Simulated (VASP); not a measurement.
# AlRh3 (P4/mmm) in VASP: further runs, part 2 of 2

VASP 6.6.1. The steps go on from the part before.

### 3 Single point, PBE

This run uses another cell than the first one, of 16.25 Å³/atom.

Input file INCAR:

```
  PREC = Accurate
  ENCUT = 500
  EDIFF = 1E-6
  ISMEAR = 0
  SIGMA = 0.1
  LREAL = F
  LASPH = T
  NELM = 120
  ALGO = Normal
  ISIF = 2
  LWAVE = F
  LCHARG = F
  GGA = PE
  NBANDS = 32
  GGA_COMPAT = F
```

Input file KPOINTS:

```
regular mesh
0
Gamma
  6 6 4
```

Input file POSCAR:

```
AlRh3
1.0
    3.5456108912      0.0000000000      0.0000000000
    0.0000000000      3.5456108912      0.0000000000
    0.0000000000      0.0000000000      5.1703292773
Al Rh
1 3
Direct
    0.0000000000      0.0000000000      0.5000000000
    0.5000000000      0.5000000000      0.0000000000
    0.0000000000      0.0000000000      0.0000000000
    0.5000000000      0.5000000000      0.5000000000
```

Potentials or basis: VASP PAW PBE potentials, release 64 (Al, Rh_pv).

The run is started by

```
cat potpaw_PBE.64/Al/POTCAR potpaw_PBE.64/Rh_pv/POTCAR > POTCAR
mpirun -np 1 vasp_std > vasp.out
```

OUTCAR:

```text
PREC = Accurate
   ENCUT = 500
   EDIFF = 1E-6
   ISMEAR = 0
   LREAL = F
   LASPH = T
   NELM = 120
   ISIF = 2
   GGA = PE

 ion  position               nearest neighbor table
   1  0.000  0.000  0.500-   4 2.51   4 2.51   4 2.51   4 2.51   3 2.59   3 2.59
   2  0.500  0.500  0.000-   3 2.51   3 2.51   3 2.51   3 2.51   4 2.59   4 2.59
   3  0.000  0.000  0.000-   2 2.51   2 2.51   2 2.51   2 2.51   1 2.59   1 2.59
   4  0.500  0.500  0.500-   1 2.51   1 2.51   1 2.51   1 2.51   2 2.59   2 2.59

  LATTYP: Found a simple tetragonal cell.
 ALAT       =     3.5456108912
 C/A-ratio  =     1.4582336968

  Lattice vectors:

 A1 = (   3.5456108912,   0.0000000000,   0.0000000000)
 A2 = (   0.0000000000,   3.5456108912,   0.0000000000)
 A3 = (   0.0000000000,   0.0000000000,   5.1703292773)

Analysis of symmetry for initial positions (statically):
=====================================================================
 Subroutine PRICEL returns:
 Original cell was already a primitive cell.

 Routine SETGRP: Setting up the symmetry group for a
 simple tetragonal supercell.

 Subroutine GETGRP returns: Found 16 space group operations
 (whereof 16 operations were pure point group operations)
 out of a pool of 16 trial point group operations.

The static configuration has the point symmetry D_4h.

Analysis of symmetry for dynamics (positions and initial velocities):
=====================================================================
 Subroutine PRICEL returns:
 Original cell was already a primitive cell.

 Routine SETGRP: Setting up the symmetry group for a
 simple tetragonal supercell.

 Subroutine GETGRP returns: Found 16 space group operations
 (whereof 16 operations were pure point group operations)
 out of a pool of 16 trial point group operations.

The dynamic configuration has the point symmetry D_4h.

 Subroutine INISYM returns: Found 16 space group operations
 (whereof 16 operations are pure point group operations),
 and found     1 'primitive' translations

----------------------------------------------------------------------------------------

                                     Primitive cell

  volume of cell :      64.9981

  direct lattice vectors                    reciprocal lattice vectors
     3.545610891  0.000000000  0.000000000     0.282038845  0.000000000  0.000000000
     0.000000000  3.545610891  0.000000000     0.000000000  0.282038845  0.000000000
     0.000000000  0.000000000  5.170329277     0.000000000  0.000000000  0.193411279

  length of vectors
     3.545610891  3.545610891  5.170329277     0.282038845  0.282038845  0.193411279

  position of ions in fractional coordinates (direct lattice)
     0.000000000  0.000000000  0.500000000
     0.500000000  0.500000000  0.000000000
     0.000000000  0.000000000  0.000000000
     0.500000000  0.500000000  0.500000000

  ion indices of the primitive-cell ions
   primitive index   ion index
                 1           1
                 2           2
                 3           3
                 4           4

----------------------------------------------------------------------------------------

 KPOINTS: regular mesh

Automatic generation of k-mesh.
 Grid dimensions read from file:
 generate k-points for:    6    6    4

 Generating k-lattice:

  Cartesian coordinates                     Fractional coordinates (reciprocal lattice)
     0.047006474  0.000000000  0.000000000     0.166666667  0.000000000  0.000000000
     0.000000000  0.047006474  0.000000000     0.000000000  0.166666667  0.000000000
     0.000000000  0.000000000  0.048352820     0.000000000  0.000000000  0.250000000

  Length of vectors
     0.047006474  0.047006474  0.048352820

  Shift w.r.t. Gamma in fractional coordinates (k-lattice)
     0.000000000  0.000000000  0.000000000

 Subroutine IBZKPT returns following result:
 ===========================================

 Found     30 irreducible k-points:

 Following reciprocal coordinates:
            Coordinates               Weight
  0.000000  0.000000  0.000000      1.000000
  0.166667  0.000000  0.000000      4.000000
  0.333333  0.000000  0.000000      4.000000
  0.500000  0.000000  0.000000      2.000000
  0.166667  0.166667  0.000000      4.000000
  0.333333  0.166667  0.000000      8.000000
[... 16 lines left out ...]
  0.333333  0.000000  0.500000      4.000000
  0.500000  0.000000  0.500000      2.000000
 [... further k-points ...]
   k-points           NKPTS =     30   k-points in BZ     NKDIM =     30   number of bands    NBANDS=     32
   number of dos      NEDOS =    301   number of ions     NIONS =      4
   total plane-waves  NPLWV =  31360
   dimension x,y,z NGX =    28 NGY =   28 NGZ =   40
   dimension x,y,z NGXF=    56 NGYF=   56 NGZF=   80
   ions per type =               1   3
   NGX,Y,Z   is equivalent  to a cutoff of  13.13, 13.13, 12.86 a.u.
   NGXF,Y,Z  is equivalent  to a cutoff of  26.26, 26.26, 25.72 a.u.
 SYSTEM =  unknown system
   PREC   = accura    normal or accurate (medium, high low for compatibility)
   ISTART =      0    job   : 0-new  1-cont  2-samecut
   ICHARG =      2    charge: 1-file 2-atom 10-const
   ISPIN  =      1    spin polarized calculation?
   LNONCOLLINEAR =      F non collinear calculations
   LSORBIT =      F    spin-orbit coupling
   LASPH  =      T    aspherical Exc in radial PAW
   ENCUT  =  500.0 eV  36.75 Ry    6.06 a.u.   6.46  6.46  9.43*2*pi/ulx,y,z
   NELM   =    120;   NELMIN=  2; NELMDL= -5     # of ELM steps
   EDIFF  = 0.1E-05   stopping-criterion for ELM
   LREAL  =      F    real-space projection
   EDIFFG = 0.1E-04   stopping-criterion for IOM
   NSW    =      0    number of steps for IOM
   IBRION =     -1    ionic relax: 0-MD 1-quasi-New 2-CG
   NFREE  =      0    steps in history (QN), initial steepest desc. (CG)
   ISIF   =      2    stress and relaxation
   ISYM   =      2    0-nonsym 1-usesym 2-fastsym
   POTIM  = 0.5000    time-step for ionic-motion
   TEBEG  =    0.0;   TEEND  =   0.0 temperature during run
   PSTRESS=    0.0 pullay stress
   NELECT =      48.0000    total number of electrons
   NUPDOWN=      -1.0000    fix difference up-down
   EMIN   =  10.00;   EMAX   =-10.00  energy-range for DOS
   EFERMI =   0.00;   METHOD = LEGACY
   ISMEAR =     0;   SIGMA  =   0.10  broadening in eV -4-tet -1-fermi 0-gaus
   EFERMI_NEDOS =   21; number of points for ismear=-14 and -15
   IALGO  =     38    algorithm
   IMIX   =      4    mixing-type and parameters
     AMIX     =   0.40;   BMIX     =  1.00
     AMIX_MAG =   1.60;   BMIX_MAG =  1.00
  volume/ion in A,a.u.               =      16.25       109.66
  Fermi-wavevector in a.u.,A,eV,Ry     =   1.479750  2.796323 29.792149  2.189661
  Thomas-Fermi vector in A             =   2.593870
   LORBIT       =      0    0 simple, 1 ext, 2 COOP (PROOUT), +10 PAW based schemes
   GGA     = PE    functional components
   LHFCALC =     F    Hartree Fock is set to
   AEXX    =    0.0000 exact exchange contribution
   IVDW    =     0    specifies the selected vdW correction
   LEPSILON=     F    determine dielectric tensor
   LRPA    =     F    only Hartree local field effects (RPA)
 non-spin polarized calculation
 Gauss-broadening in eV      SIGMA  =   0.10
  energy-cutoff  :      500.00
  volume of cell :       65.00
 maximum number of plane-waves:      1675
 NGX is ok and might be reduce to    28
   NGX = 13   NGY = 13   NGZ = 19

 number of electron      48.0000009 magnetization

 Free energy of the ion-electron system (eV)
  ---------------------------------------------------
  ext. energy  EPLUGINS =         0.00000000
  ---------------------------------------------------
  free energy    TOTEN  =       -24.24474380 eV

  energy without entropy =      -24.20564265  energy(sigma->0) =      -24.22519322

 E-fermi :   8.5397     XC(G=0): -12.1495

 val. band max:        8.5322410225   @ k =   0.1667   0.1667   0.5000
 cond. band min:       8.5402198726   @ k =   0.5000   0.3333   0.5000
 fundamental gap:      0.0079788501
 Fermi energy:         8.5396554298

 k-point     1 :       0.0000    0.0000    0.0000
  band No.  band energies     occupation
      1     -37.9096      2.00000
      2     -37.9096      2.00000
      3     -37.7666      2.00000
      4     -37.2813      2.00000
      5     -37.2070      2.00000
      6     -37.2070      2.00000
[... 829 lines left out ...]
     31      18.3490      0.00000
     32      18.5945      0.00000

 [... further k-points ...]

------------------------ aborting loop because EDIFF is reached ----------------------------------------

  FORCE on cell =-STRESS in cart. coord.  units (eV):
  Direction    XX          YY          ZZ          XY          YZ          ZX
  --------------------------------------------------------------------------------------
  -------------------------------------------------------------------------------------
  Total        0.1431226      0.1431226     -0.1109960      0.0000000     -0.0000000      0.0000000
  in kB        3.5279168      3.5279168     -2.7360096      0.0000000     -0.0000000      0.0000000
  external PRESSURE =       1.4399413 kB  Pullay stress =       0.0000000 kB

 VOLUME and BASIS-vectors are now :
 -----------------------------------------------------------------------------
  energy-cutoff  :      500.00
  volume of cell :       65.00
      direct lattice vectors                 reciprocal lattice vectors
     3.545610891  0.000000000  0.000000000     0.282038845  0.000000000  0.000000000
     0.000000000  3.545610891  0.000000000     0.000000000  0.282038845  0.000000000
     0.000000000  0.000000000  5.170329277     0.000000000  0.000000000  0.193411279

 POSITION                                       TOTAL-FORCE (eV/Angst)
 -----------------------------------------------------------------------------------
      0.00000      0.00000      2.58516         0.000000      0.000000      0.000000
      1.77281      1.77281      0.00000         0.000000      0.000000      0.000000
      0.00000      0.00000      0.00000         0.000000      0.000000      0.000000
      1.77281      1.77281      2.58516         0.000000      0.000000      0.000000
 -----------------------------------------------------------------------------------
    total drift:                                0.000000      0.000000     -0.000000

  FREE ENERGIE OF THE ION-ELECTRON SYSTEM (eV)
  ---------------------------------------------------
  free  energy   TOTEN  =       -24.2447437985 eV

  energy  without entropy=      -24.2056426488  energy(sigma->0) =      -24.22519322
```

stdout:

```text
POSCAR found type information on POSCAR AlRh
 POSCAR found :  2 types and       4 ions
 scaLAPACK will be used
 LDA part: xc-table for (Slater+PW92), standard interpolation
 POSCAR, INCAR and KPOINTS ok, starting setup
 FFT: planning ... GRIDC
 FFT: planning ... GRID_SOFT
 FFT: planning ... GRID
 WAVECAR not read
 entering main loop
```

Wall time 54 s (1 thread of Intel Xeon Platinum 8259CL at 2.50GHz (Skylake/Cascade Lake), shared host); peak memory 0.2 GiB.

Results:

```yaml
Free_energy: -24.2447 eV
Pressure: 0.1 GPa
Band_gap_on_the_k_mesh: zero (bands 24 and 25 overlap by 1.47 eV)
```
